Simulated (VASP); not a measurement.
Method: revPBE GGA, VASP's PBE PAW potentials (set 64) (plane waves; VASP 6.6.1).

A VASP calculation is set up with these files.

### KPOINTS
```
Automatic
0
G
7 7 7
```

File POSCAR:
```
Mg2Sn
1.0
  0.0000000000   3.4352357425   3.4352357425
  3.4352357425   0.0000000000   3.4352357425
  3.4352357425   3.4352357425   0.0000000000
Mg Sn
2 1
direct
  0.2500000000   0.2500000000   0.2500000000
  0.7500000000   0.7500000000   0.7500000000
  0.0000000000   0.0000000000   0.0000000000
```

**INCAR**
```
SYSTEM = Mg2Sn
PREC = Accurate; ENCUT = 520; LREAL = .FALSE.
LASPH = .TRUE.
EDIFF = 1E-6; NELM = 100; ALGO = Normal
LMAXMIX = 4
ISMEAR = 1; SIGMA = 0.1
GGA = RE
IBRION = 2; NSW = 60; ISIF = 3
EDIFFG = -0.02
LWAVE = .FALSE.; LCHARG = .FALSE.
```

POTCAR, in this order: Mg Sn_d (PBE.64 set). Program: vasp_std.

Output of the run:

### OUTCAR
```
 ion  position               nearest neighbor table
   1  0.250  0.250  0.250-   3 2.98   3 2.98   3 2.98   3 2.98   2 3.44   2 3.44   2 3.44   2 3.44
                             2 3.44   2 3.44
   2  0.750  0.750  0.750-   3 2.98   3 2.98   3 2.98   3 2.98   1 3.44   1 3.44   1 3.44   1 3.44
                             1 3.44   1 3.44
   3  0.000  0.000  0.000-   2 2.98   2 2.98   2 2.98   1 2.98   2 2.98   1 2.98   1 2.98   1 2.98
  LATTYP: Found a face centered cubic cell.
 ALAT       =     6.8704714850
 Subroutine PRICEL returns:
 Original cell was already a primitive cell.
 Subroutine GETGRP returns: Found 48 space group operations
The static configuration has the point symmetry O_h .
The dynamic configuration has the point symmetry O_h .
 Subroutine INISYM returns: Found 48 space group operations
 Subroutine IBZKPT returns following result:
 Found     20 irreducible k-points:

 Following reciprocal coordinates:
            Coordinates               Weight
  0.000000  0.000000  0.000000      1.000000
  0.142857  0.000000  0.000000      8.000000
  0.285714  0.000000  0.000000      8.000000
  0.428571  0.000000  0.000000      8.000000
  0.142857  0.142857  0.000000      6.000000
  0.285714  0.142857  0.000000     24.000000
  0.428571  0.142857  0.000000     24.000000
 -0.428571  0.142857  0.000000     24.000000
 -0.285714  0.142857  0.000000     24.000000
 -0.142857  0.142857  0.000000     12.000000
  0.285714  0.285714  0.000000      6.000000
  0.428571  0.285714  0.000000     24.000000
 -0.428571  0.285714  0.000000     24.000000
 -0.285714  0.285714  0.000000     12.000000
  0.428571  0.428571  0.000000      6.000000
 -0.428571  0.428571  0.000000     12.000000
  0.428571  0.285714  0.142857     24.000000
 -0.428571  0.285714  0.142857     48.000000
 -0.428571  0.428571  0.142857     24.000000
 -0.285714  0.428571  0.142857     24.000000
   k-points           NKPTS =     20   k-points in BZ     NKDIM =     20   number of bands    NBANDS=     13
...
```

File OSZICAR:
```
       N       E                     dE             d eps       ncg     rms          rms(c)
DAV:   1     0.888728640120E+02    0.88873E+02   -0.85664E+03   520   0.138E+03
DAV:   2    -0.104188161667E+00   -0.88977E+02   -0.87218E+02   525   0.311E+02
DAV:   3    -0.690590886340E+01   -0.68017E+01   -0.67502E+01   675   0.831E+01
DAV:   4    -0.707945580309E+01   -0.17355E+00   -0.17346E+00   597   0.147E+01
DAV:   5    -0.708574724512E+01   -0.62914E-02   -0.62912E-02   739   0.254E+00    0.316E+00
DAV:   6    -0.686420589650E+01    0.22154E+00   -0.27325E-01   625   0.243E+00    0.180E+00
DAV:   7    -0.681131437986E+01    0.52892E-01   -0.21838E-01   645   0.309E+00    0.501E-01
DAV:   8    -0.681403392610E+01   -0.27195E-02   -0.17418E-02   600   0.181E+00    0.170E-01
DAV:   9    -0.681448436926E+01   -0.45044E-03   -0.18259E-03   625   0.537E-01    0.386E-02
DAV:  10    -0.681449418281E+01   -0.98135E-05   -0.17102E-04   560   0.931E-02    0.165E-02
DAV:  11    -0.681453787300E+01   -0.43690E-04   -0.10140E-04   560   0.845E-02    0.130E-02
DAV:  12    -0.681453894380E+01   -0.10708E-05   -0.52460E-06   673   0.204E-02    0.888E-03
DAV:  13    -0.681453933256E+01   -0.38876E-06   -0.17470E-06   526   0.146E-02
   1 F= -.68145393E+01 E0= -.68146616E+01  d E =-.681454E+01
       N       E                     dE             d eps       ncg     rms          rms(c)
DAV:   1    -0.681852480760E+01   -0.39859E-02   -0.77684E-02   645   0.461E+00    0.316E-01
DAV:   2    -0.681543636081E+01    0.30884E-02   -0.58619E-03   635   0.127E+00    0.142E-01
DAV:   3    -0.681482181561E+01    0.61455E-03   -0.15754E-03   645   0.629E-01    0.276E-02
DAV:   4    -0.681478717501E+01    0.34641E-04   -0.70866E-05   559   0.785E-02    0.782E-03
DAV:   5    -0.681478523855E+01    0.19365E-05   -0.41193E-06   685   0.169E-02    0.301E-03
DAV:   6    -0.681478591215E+01   -0.67361E-06   -0.15230E-06   310   0.201E-02
   2 F= -.68147859E+01 E0= -.68149432E+01  d E =-.246580E-03
```

File OUTCAR:
```
------------------------ aborting loop because EDIFF is reached ----------------------------------------
  FORCE on cell =-STRESS in cart. coord.  units (eV):
  Direction    XX          YY          ZZ          XY          YZ          ZX
  --------------------------------------------------------------------------------------
  Total       -0.0055963     -0.0055963     -0.0055963      0.0000000      0.0000000      0.0000000
  in kB       -0.1111186     -0.1111186     -0.1111186      0.0000000      0.0000000      0.0000000
  external PRESSURE =      -0.1111186 kB  Pullay stress =       0.0000000 kB
  volume of cell :       80.69
      direct lattice vectors                 reciprocal lattice vectors
    -0.000000000  3.429759262  3.429759262    -0.145782827  0.145782827  0.145782827
     3.429759262  0.000000000  3.429759262     0.145782827 -0.145782827  0.145782827
     3.429759262  3.429759262 -0.000000000     0.145782827  0.145782827 -0.145782827
  FREE ENERGIE OF THE ION-ELECTRON SYSTEM (eV)
  ---------------------------------------------------
  free  energy   TOTEN  =        -6.8147859122 eV

  energy  without entropy=       -6.8152578332  energy(sigma->0) =       -6.81494322

 reached required accuracy - stopping structural energy minimisation
```
(Selected blocks of OUTCAR.)

**CONTCAR**
```
Mg2Sn
   1.00000000000000
    -0.0000000000000000    3.4297592623847835    3.4297592623847835
     3.4297592623847835    0.0000000000000000    3.4297592623847835
     3.4297592623847835    3.4297592623847835   -0.0000000000000000
  Mg              Sn
     2     1
Direct
     0.2500000000000000    0.2500000000000000    0.2500000000000000
     0.7500000000000000    0.7500000000000000    0.7500000000000000
     0.0000000000000000    0.0000000000000000    0.0000000000000000
```

The compound is Mg2Sn in the antifluorite structure. This run relaxes it. Symmetry was kept, so distortions that lower it aren't found. The start is the result of an earlier pass.
